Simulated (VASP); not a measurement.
# BeZn3TeSe3 (Pmm2) in VASP: further runs

Runs on BeZn3TeSe3. Level: PBEsol. Tasks: single point.

Program: VASP 6.6.1. These are calculated values, not measurements. Logs are shortened: lines on timing, memory, paths and dates and some standing lists are left out, and cuts for length are marked.

### 1 The cell of the first run

The structure is orthorhombic, space group Pmm2 (No. 25). The conventional cell has a = 3.972 Å, b = 3.982 Å, c = 11.259 Å, α = 90.00°, β = 90.00°, γ = 90.00°. Be (site symmetry mm2) has 2 Se at 2.30 Å and 2 Te at 2.43 Å within 3.0 Å. Se (site symmetry mm2) has 4 Zn at 2.44 Å within 3.2 Å. Within 3.2 Å of Se (site symmetry mm2) lie 4 Zn at 2.44 Å. Within 3.0 Å of Se (site symmetry mm2) lie 2 Be at 2.30 Å and 2 Zn at 2.45 Å. Te (site symmetry mm2) has 2 Be at 2.43 Å and 2 Zn at 2.58 Å within 3.2 Å. Within 3.2 Å of Zn (site symmetry mm2) lie 2 Se at 2.44 Å and 2 Te at 2.58 Å. Within 3.2 Å of Zn (site symmetry mm2) lie 4 Se at 2.44 Å. Zn (site symmetry mm2) has 4 Se at 2.44 to 2.45 Å within 3.2 Å.

### 2 Single point, PBEsol

INCAR reads:

```
ALGO = Normal
EDIFF = 1E-6
ENCUT = 520
GGA = PS
ISIF = 2
ISMEAR = 0
LASPH = T
LCHARG = F
LREAL = F
LWAVE = F
NBANDS = 41
NELM = 100
PREC = Accurate
SIGMA = 0.1
```

KPOINTS reads:

```
k-points
0
Gamma
  6 6 2
```

POSCAR reads:

```
BeZn3TeSe3
1.0
    2.8158775447      2.8158775447      0.0000000000
   -2.8085700355      2.8085700355      0.0000000000
    0.0000000000      0.0000000000     11.2587611181
Be Se Te Zn
1 3 1 3
Direct
    0.5000000000      0.5000000000      0.7350785600
    0.5000000000      0.0000000000      0.1298377809
    1.0000000000      0.5000000000      0.3800982794
    0.5000000000      0.0000000000      0.6318755237
    1.0000000000      0.5000000000      0.8582930589
    0.0000000000      0.0000000000      0.0042762232
    0.5000000000      0.5000000000      0.2551624938
    0.0000000000      0.0000000000      0.5053780800
```

Potentials or basis: VASP PAW PBE potentials, release 64 (Be, Se, Te, Zn).

On the command line:

```bash
$ cat potpaw_PBE.64/Be/POTCAR potpaw_PBE.64/Se/POTCAR potpaw_PBE.64/Te/POTCAR potpaw_PBE.64/Zn/POTCAR > POTCAR
$ mpirun -np 1 vasp_std > vasp.out
```

OUTCAR:

```text
EDIFF = 1E-6
   ENCUT = 520
   GGA = PS
   ISIF = 2
   ISMEAR = 0
   LASPH = T
   LREAL = F
   NELM = 100
   PREC = Accurate

 ion  position               nearest neighbor table
   1  0.500  0.500  0.735-   4 2.30   4 2.30   5 2.43   5 2.43
   2  0.500  0.000  0.130-   7 2.44   7 2.44   6 2.44   6 2.44
   3  0.000  0.500  0.380-   8 2.44   8 2.44   7 2.44   7 2.44
   4  0.500  0.000  0.632-   1 2.30   1 2.30   8 2.45   8 2.45
   5  0.000  0.500  0.858-   1 2.43   1 2.43   6 2.58   6 2.58
   6  0.000  0.000  0.004-   2 2.44   2 2.44   5 2.58   5 2.58
   7  0.500  0.500  0.255-   2 2.44   2 2.44   3 2.44   3 2.44
   8  0.000  0.000  0.505-   3 2.44   3 2.44   4 2.45   4 2.45

  LATTYP: Found a simple orthorhombic cell.
 ALAT       =     3.9719178351
 B/A-ratio  =     1.0026018611
 C/A-ratio  =     2.8345906400

  Lattice vectors:

 A1 = (   2.8085700355,  -2.8085700355,   0.0000000000)
 A2 = (   2.8158775447,   2.8158775447,   0.0000000000)
 A3 = (   0.0000000000,   0.0000000000,  11.2587611181)

Analysis of symmetry for initial positions (statically):
=====================================================================
 Subroutine PRICEL returns:
 Original cell was already a primitive cell.

 Routine SETGRP: Setting up the symmetry group for a
 simple orthorhombic supercell.

 Subroutine GETGRP returns: Found  4 space group operations
 (whereof  4 operations were pure point group operations)
 out of a pool of  8 trial point group operations.

The static configuration has the point symmetry C_2v.

Analysis of symmetry for dynamics (positions and initial velocities):
=====================================================================
 Subroutine PRICEL returns:
 Original cell was already a primitive cell.

 Routine SETGRP: Setting up the symmetry group for a
 simple orthorhombic supercell.

 Subroutine GETGRP returns: Found  4 space group operations
 (whereof  4 operations were pure point group operations)
 out of a pool of  8 trial point group operations.

The dynamic configuration has the point symmetry C_2v.

 Subroutine INISYM returns: Found  4 space group operations
 (whereof  4 operations are pure point group operations),
 and found     1 'primitive' translations

[... 104 lines left out ...]
   ENCUT  =  520.0 eV  38.22 Ry    6.18 a.u.   7.40  7.39 20.93*2*pi/ulx,y,z
   NELM   =    100;   NELMIN=  2; NELMDL= -5     # of ELM steps
   EDIFF  = 0.1E-05   stopping-criterion for ELM
   LREAL  =      F    real-space projection
   EDIFFG = 0.1E-04   stopping-criterion for IOM
   NSW    =      0    number of steps for IOM
   IBRION =     -1    ionic relax: 0-MD 1-quasi-New 2-CG
   NFREE  =      0    steps in history (QN), initial steepest desc. (CG)
   ISIF   =      2    stress and relaxation
   ISYM   =      2    0-nonsym 1-usesym 2-fastsym
   POTIM  = 0.5000    time-step for ionic-motion
   TEBEG  =    0.0;   TEEND  =   0.0 temperature during run
   PSTRESS=    0.0 pullay stress
   NELECT =      62.0000    total number of electrons
   NUPDOWN=      -1.0000    fix difference up-down
   EMIN   =  10.00;   EMAX   =-10.00  energy-range for DOS
   EFERMI =   0.00;   METHOD = LEGACY
   ISMEAR =     0;   SIGMA  =   0.10  broadening in eV -4-tet -1-fermi 0-gaus
   EFERMI_NEDOS =   21; number of points for ismear=-14 and -15
   IALGO  =     38    algorithm
   IMIX   =      4    mixing-type and parameters
     AMIX     =   0.40;   BMIX     =  1.00
     AMIX_MAG =   1.60;   BMIX_MAG =  1.00
  volume/ion in A,a.u.               =      22.26       150.22
  Fermi-wavevector in a.u.,A,eV,Ry     =   1.151681  2.176361 18.046346  1.326369
  Thomas-Fermi vector in A             =   2.288337
   LORBIT       =      0    0 simple, 1 ext, 2 COOP (PROOUT), +10 PAW based schemes
   GGA     = PS    functional components
   LHFCALC =     F    Hartree Fock is set to
   AEXX    =    0.0000 exact exchange contribution
   IVDW    =     0    specifies the selected vdW correction
   LEPSILON=     F    determine dielectric tensor
   LRPA    =     F    only Hartree local field effects (RPA)
 non-spin polarized calculation
 Gauss-broadening in eV      SIGMA  =   0.10
  energy-cutoff  :      520.00
  volume of cell :      178.08
 maximum number of plane-waves:      4826
 NGX is ok and might be reduce to    30
   NGX = 15   NGY = 15   NGZ = 41

 number of electron      62.0000075 magnetization

 Free energy of the ion-electron system (eV)
  ---------------------------------------------------
  ext. energy  EPLUGINS =         0.00000000
  ---------------------------------------------------
  free energy    TOTEN  =       -28.51222576 eV

  energy without entropy =      -28.51222576  energy(sigma->0) =      -28.51222576

 E-fermi :   3.2021     XC(G=0):  -9.5262

 val. band max:        2.7836048720   @ k =   0.0000   0.0000   0.0000
 cond. band min:       4.1146395688   @ k =   0.0000   0.0000   0.0000
 fundamental gap:      1.3310346968
 Fermi energy:         3.2021454006

 k-point     1 :       0.0000    0.0000    0.0000
  band No.  band energies     occupation
      1     -10.9103      2.00000
      2     -10.5031      2.00000
      3     -10.1611      2.00000
      4      -8.5170      2.00000
      5      -4.2439      2.00000
      6      -4.2428      2.00000
[... 1045 lines left out ...]
     40       9.0933      0.00000
     41       9.4578      0.00000

 [... further k-points ...]
[... 5 lines left out ...]
  --------------------------------------------------------------------------------------
  -------------------------------------------------------------------------------------
  Total        0.2096897      0.2096897      0.3015905     -0.0133683      0.0000000      0.0000000
  in kB        1.8865489      1.8865489      2.7133679     -0.1202725      0.0000000      0.0000000
  external PRESSURE =       2.1621552 kB  Pullay stress =       0.0000000 kB

 VOLUME and BASIS-vectors are now :
 -----------------------------------------------------------------------------
  energy-cutoff  :      520.00
  volume of cell :      178.08
      direct lattice vectors                 reciprocal lattice vectors
     2.815877545  2.815877545  0.000000000     0.177564540  0.177564540  0.000000000
    -2.808570035  2.808570035  0.000000000    -0.178026538  0.178026538  0.000000000
     0.000000000  0.000000000 11.258761118     0.000000000  0.000000000  0.088819719

 POSITION                                       TOTAL-FORCE (eV/Angst)
 -----------------------------------------------------------------------------------
      0.00365      2.81222      8.27607        -0.000000      0.000000      0.028345
      1.40794      1.40794      1.46181         0.000000     -0.000000     -0.045763
     -1.40429      1.40429      4.27944        -0.000000      0.000000     -0.003627
      1.40794      1.40794      7.11414        -0.000000      0.000000      0.002573
     -1.40429      1.40429      9.66332        -0.000000      0.000000     -0.035022
      0.00000      0.00000      0.04814         0.000000     -0.000000      0.028090
      0.00365      2.81222      2.87281        -0.000000      0.000000      0.013687
      0.00000      0.00000      5.68993        -0.000000      0.000000      0.011717
 -----------------------------------------------------------------------------------
    total drift:                                0.000000      0.000000      0.005111

  FREE ENERGIE OF THE ION-ELECTRON SYSTEM (eV)
  ---------------------------------------------------
  free  energy   TOTEN  =       -28.5122257614 eV

  energy  without entropy=      -28.5122257614  energy(sigma->0) =      -28.51222576
```

OSZICAR:

```text
N       E                     dE             d eps       ncg     rms          rms(c)
DAV:   1     0.443588762392E+03    0.44359E+03   -0.27254E+04  2624   0.162E+03
DAV:   2     0.255108967263E+02   -0.41808E+03   -0.39725E+03  2640   0.366E+02
DAV:   3    -0.275361179539E+02   -0.53047E+02   -0.51964E+02  3098   0.127E+02
DAV:   4    -0.295699797282E+02   -0.20339E+01   -0.20250E+01  3106   0.239E+01
DAV:   5    -0.295982106611E+02   -0.28231E-01   -0.28219E-01  3367   0.281E+00    0.916E+00
DAV:   6    -0.285647408424E+02    0.10335E+01   -0.27247E+00  3606   0.392E+01    0.692E+00
DAV:   7    -0.285186563357E+02    0.46085E-01   -0.16409E+00  3134   0.700E+00    0.278E+00
DAV:   8    -0.285148470656E+02    0.38093E-02   -0.12024E-01  3381   0.504E+00    0.686E-01
DAV:   9    -0.285121856656E+02    0.26614E-02   -0.30015E-02  3366   0.445E+00    0.278E-01
DAV:  10    -0.285121803089E+02    0.53567E-05   -0.69015E-03  3342   0.118E+00    0.178E-01
DAV:  11    -0.285121613277E+02    0.18981E-04   -0.15095E-03  3654   0.861E-01    0.557E-02
DAV:  12    -0.285122163543E+02   -0.55027E-04   -0.83515E-04  3084   0.330E-01    0.236E-02
DAV:  13    -0.285122191114E+02   -0.27572E-05   -0.84046E-05  3447   0.119E-01    0.161E-02
DAV:  14    -0.285122247742E+02   -0.56627E-05   -0.19613E-05  2907   0.550E-02    0.499E-03
DAV:  15    -0.285122257614E+02   -0.98727E-06   -0.33946E-06  3028   0.246E-02
   1 F= -.28512226E+02 E0= -.28512226E+02  d E =-.203675E-10
```

stdout:

```text
POSCAR found type information on POSCAR BeSeTeZn
 POSCAR found :  4 types and       8 ions
 scaLAPACK will be used
 -----------------------------------------------------------------------------
|                                                                             |
|                                                                             |
|     You enforced a specific xc type in the INCAR file but a different       |
|     I HOPE YOU KNOW WHAT YOU ARE DOING!                                     |
|                                                                             |
 -----------------------------------------------------------------------------

 LDA part: xc-table for (Slater+PW92), standard interpolation
 POSCAR, INCAR and KPOINTS ok, starting setup
 FFT: planning ... GRIDC
 FFT: planning ... GRID_SOFT
 FFT: planning ... GRID
 WAVECAR not read
 entering main loop
```

Wall time 4.7 min (1 thread of Intel Xeon Platinum 8259CL at 2.50GHz (Skylake/Cascade Lake), shared host); peak memory 0.39 GiB.

Results:

```
Free energy            : -28.5122 eV
Pressure               : 0.2 GPa
Largest force          : 0.046 eV/Å
Band gap on the k mesh : 1.33 eV, direct
```

Forces in eV/Å, atoms in the order of the input:
```
Be   0.000  0.000  0.028
Se   0.000  0.000 -0.046
Se   0.000  0.000 -0.004
Se   0.000  0.000  0.003
Te   0.000  0.000 -0.035
Zn   0.000  0.000  0.028
Zn   0.000  0.000  0.014
Zn   0.000  0.000  0.012
```

Stress tensor (GPa, compression positive):
```
 0.19 -0.01  0.00
-0.01  0.19  0.00
 0.00  0.00  0.27
```

Caveat: the PAW data sets were made with another functional, which shifts forces and pressure a little; spin-orbit coupling is left out, which moves the levels of the heavy elements.

### 3 Single point, PBEsol

INCAR reads:

```
PREC = Accurate
ENCUT = 520
EDIFF = 1E-6
ISMEAR = 0
SIGMA = 0.01
LREAL = False
LASPH = True
NELM = 60
ALGO = Normal
ISIF = 2
LWAVE = False
LCHARG = False
GGA = PS
NBANDS = 41
```

KPOINTS reads:

```
regular mesh
0
Gamma
  8 8 2
```

POSCAR reads:

```
BeZn3TeSe3
1.0
    2.8135970487      2.8135970487      0.0000000000
   -2.8029376483      2.8029376483      0.0000000000
    0.0000000000      0.0000000000     11.2831085828
Be Se Te Zn
1 3 1 3
Direct
    0.5000000000      0.5000000000      0.7355515111
    0.5000000000      0.0000000000      0.1292619136
    1.0000000000      0.5000000000      0.3799982592
    0.5000000000      0.0000000000      0.6319487862
    1.0000000000      0.5000000000      0.8580348014
    0.0000000000      0.0000000000      0.0043834009
    0.5000000000      0.5000000000      0.2551674633
    0.0000000000      0.0000000000      0.5056538641
```

Potentials or basis: VASP PAW PBE potentials, release 64 (Be, Se, Te, Zn).

On the command line:

```bash
$ cat potpaw_PBE.64/Be/POTCAR potpaw_PBE.64/Se/POTCAR potpaw_PBE.64/Te/POTCAR potpaw_PBE.64/Zn/POTCAR > POTCAR
$ mpirun -np 1 vasp_std > vasp.out
```

Run time: 7.8 min. Hardware: 1 thread of Intel Xeon Platinum 8259CL at 2.50GHz (Skylake/Cascade Lake), shared host; peak memory 0.49 GiB.

The run converged. Its results:

| Item | Value |
| --- | --- |
| Free energy | -28.5212 eV |
| Pressure | 0.3 GPa |
| Largest force | 0.011 eV/Å |
| Band gap on the k mesh | 1.31 eV, direct |

Forces on the atoms (eV/Å):
```
Be   0.000  0.000 -0.011
Se   0.000  0.000  0.000
Se   0.000  0.000 -0.001
Se   0.000  0.000  0.010
Te   0.000  0.000  0.005
Zn   0.000  0.000 -0.005
Zn   0.000  0.000  0.001
Zn   0.000  0.000  0.001
```

Levels at points of the mesh, in eV from the valence-band top:
| k point | band 29 | band 30 | band 31 | band 32 | band 33 | band 34 |
| --- | --- | --- | --- | --- | --- | --- |
| (0.00, 0.00, 0.00) | -0.37 | -0.24 | 0.00 | 1.31 | 2.21 | 2.87 |
| (0.50, 0.00, 0.00) | -1.30 | -1.18 | -0.19 | 2.23 | 2.34 | 3.38 |
| (0.00, 0.50, 0.00) | -1.25 | -1.22 | -1.07 | 1.84 | 2.53 | 3.72 |
| (0.50, 0.50, 0.00) | -2.77 | -2.52 | -2.46 | 2.22 | 2.31 | 2.50 |
| (0.00, 0.00, 0.50) | -0.94 | -0.57 | -0.19 | 2.00 | 2.50 | 2.71 |
| (0.50, 0.00, 0.50) | -1.30 | -1.30 | -0.19 | 2.85 | 2.99 | 3.07 |
| (0.00, 0.50, 0.50) | -1.34 | -1.32 | -1.07 | 2.68 | 2.94 | 3.00 |
| (0.50, 0.50, 0.50) | -2.97 | -2.81 | -2.67 | 3.08 | 3.15 | 3.21 |

Caveat: the PAW data sets were made with another functional, which shifts forces and pressure a little; spin-orbit coupling is left out, which moves the levels of the heavy elements. A hybrid or GW would open this gap; PBEsol tends to underestimate it.
